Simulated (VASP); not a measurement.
Calculation: PBEsol GGA, VASP's PBE PAW potentials (set 64) (plane waves; VASP 6.6.1).

VASP input:

**POSCAR**
```
TlCl
1
    3.8400000000     0.0000000000     0.0000000000
    0.0000000000     3.8400000000     0.0000000000
    0.0000000000     0.0000000000     3.8400000000
Tl Cl
1 1
Direct
  0.0000000000   0.0000000000   0.0000000000
  0.5000000000   0.5000000000   0.5000000000
```

File KPOINTS:
```
Automatic
0
Gamma
 6 6 6
```

**INCAR**
```
SYSTEM  =  TlCl
PREC  =  Accurate; ENCUT  =  400; LREAL  =  .FALSE.
LASPH  =  .TRUE.
EDIFF  =  1E-6; NELM  =  100; ALGO  =  Normal
LMAXMIX  =  4
ISMEAR  =  0; SIGMA  =  0.05
GGA  =  PS
IBRION  =  2; NSW  =  60; ISIF  =  3
EDIFFG  =  -0.01
LWAVE  =  .FALSE.; LCHARG  =  .FALSE.
```

POTCAR, in this order: Tl_d Cl (PBE.64 set). Program: vasp_std.

What VASP printed:

OUTCAR:
```
 ion  position               nearest neighbor table
   1  0.000  0.000  0.000-   2 3.33   2 3.33   2 3.33   2 3.33   2 3.33   2 3.33   2 3.33   2 3.33
  LATTYP: Found a simple cubic cell.
 ALAT       =     3.8400000000
 Subroutine PRICEL returns:
 Original cell was already a primitive cell.
 Subroutine GETGRP returns: Found 48 space group operations
The static configuration has the point symmetry O_h .
The dynamic configuration has the point symmetry O_h .
 Subroutine INISYM returns: Found 48 space group operations
 Subroutine IBZKPT returns following result:
 Found     20 irreducible k-points:

 Following reciprocal coordinates:
            Coordinates               Weight
  0.000000  0.000000  0.000000      1.000000
  0.166667  0.000000  0.000000      6.000000
  0.333333  0.000000  0.000000      6.000000
  0.500000  0.000000  0.000000      3.000000
  0.166667  0.166667  0.000000     12.000000
  0.333333  0.166667  0.000000     24.000000
  0.500000  0.166667  0.000000     12.000000
  0.333333  0.333333  0.000000     12.000000
  0.500000  0.333333  0.000000     12.000000
  0.500000  0.500000  0.000000      3.000000
...
```

### OSZICAR
```
       N       E                     dE             d eps       ncg     rms          rms(c)
DAV:   1     0.836519621308E+02    0.83652E+02   -0.87394E+03   584   0.101E+03
DAV:   2    -0.333786888968E+01   -0.86990E+02   -0.84836E+02   686   0.227E+02
DAV:   3    -0.677218196389E+01   -0.34343E+01   -0.34279E+01   608   0.412E+01
DAV:   4    -0.679739444209E+01   -0.25212E-01   -0.25211E-01   680   0.435E+00
DAV:   5    -0.679770482517E+01   -0.31038E-03   -0.31038E-03   650   0.466E-01    0.316E+00
DAV:   6    -0.648166777982E+01    0.31604E+00   -0.65045E-01   644   0.489E+00    0.194E+00
DAV:   7    -0.645794843418E+01    0.23719E-01   -0.11392E-01   602   0.183E+00    0.115E+00
DAV:   8    -0.645538438872E+01    0.25640E-02   -0.17184E-02   614   0.104E+00    0.196E-01
DAV:   9    -0.645516276641E+01    0.22162E-03   -0.16123E-03   652   0.235E-01    0.887E-02
DAV:  10    -0.645527540600E+01   -0.11264E-03   -0.23045E-04   578   0.983E-02    0.277E-02
DAV:  11    -0.645527305831E+01    0.23477E-05   -0.99110E-06   706   0.221E-02    0.114E-02
DAV:  12    -0.645527317994E+01   -0.12163E-06   -0.14149E-06   530   0.102E-02
   1 F= -.64552732E+01 E0= -.64552732E+01  d E =-.645527E+01
       N       E                     dE             d eps       ncg     rms          rms(c)
DAV:   1    -0.676830021243E+01   -0.31303E+00   -0.56282E+00   560   0.205E+01    0.317E+00
DAV:   2    -0.650305577319E+01    0.26524E+00   -0.58127E-01   560   0.616E+00    0.962E-01
DAV:   3    -0.647025765745E+01    0.32798E-01   -0.12507E-01   560   0.298E+00    0.690E-01
DAV:   4    -0.646941803591E+01    0.83962E-03   -0.33542E-03   590   0.466E-01    0.230E-01
DAV:   5    -0.646935511905E+01    0.62917E-04   -0.44908E-04   608   0.153E-01    0.640E-02
DAV:   6    -0.646936381749E+01   -0.86984E-05   -0.41156E-05   560   0.465E-02    0.179E-02
DAV:   7    -0.646936410851E+01   -0.29102E-06   -0.34387E-06   584   0.136E-02
   2 F= -.64693641E+01 E0= -.64693641E+01  d E =-.140909E-01
       N       E                     dE             d eps       ncg     rms          rms(c)
DAV:   1    -0.653296824287E+01   -0.63604E-01   -0.11762E+00   560   0.946E+00    0.146E+00
DAV:   2    -0.647818646503E+01    0.54782E-01   -0.11660E-01   560   0.276E+00    0.446E-01
DAV:   3    -0.647113998939E+01    0.70465E-02   -0.26628E-02   560   0.138E+00    0.334E-01
DAV:   4    -0.647097749411E+01    0.16250E-03   -0.74729E-04   590   0.218E-01    0.957E-02
DAV:   5    -0.647096390203E+01    0.13592E-04   -0.11926E-04   608   0.790E-02    0.263E-02
DAV:   6    -0.647096570230E+01   -0.18003E-05   -0.97841E-06   552   0.235E-02    0.783E-03
DAV:   7    -0.647096585749E+01   -0.15519E-06   -0.71636E-07   298   0.676E-03
   3 F= -.64709659E+01 E0= -.64709659E+01  d E =-.156927E-01
```

### OUTCAR
```
------------------------ aborting loop because EDIFF is reached ----------------------------------------
  FORCE on cell =-STRESS in cart. coord.  units (eV):
  Direction    XX          YY          ZZ          XY          YZ          ZX
  --------------------------------------------------------------------------------------
  Total        0.0022373      0.0022373      0.0022373     -0.0000000      0.0000000      0.0000000
  in kB        0.0670222      0.0670222      0.0670222     -0.0000000      0.0000000      0.0000000
  external PRESSURE =       0.0670222 kB  Pullay stress =       0.0000000 kB
  volume of cell :       53.48
      direct lattice vectors                 reciprocal lattice vectors
     3.767665911 -0.000000000 -0.000000000     0.265416314 -0.000000000 -0.000000000
     0.000000000  3.767665911 -0.000000000     0.000000000  0.265416314 -0.000000000
     0.000000000  0.000000000  3.767665911     0.000000000  0.000000000  0.265416314
  FREE ENERGIE OF THE ION-ELECTRON SYSTEM (eV)
  ---------------------------------------------------
  free  energy   TOTEN  =        -6.4709658575 eV

  energy  without entropy=       -6.4709658575  energy(sigma->0) =       -6.47096586

 reached required accuracy - stopping structural energy minimisation
```
(Selected blocks of OUTCAR.)

CONTCAR:
```
TlCl
   1.00000000000000
     3.7676659105970431   -0.0000000000000000   -0.0000000000000000
     0.0000000000000000    3.7676659105970431   -0.0000000000000000
     0.0000000000000000    0.0000000000000000    3.7676659105970431
  Tl              Cl
     1     1
Direct
     0.0000000000000000    0.0000000000000000    0.0000000000000000
     0.5000000000000000    0.5000000000000000    0.5000000000000000
```

Energy and stress use the plane-wave basis of the starting cell.

The compound is TlCl in the CsCl type structure. This run relaxes it. Symmetry was kept, so distortions that lower it aren't found.
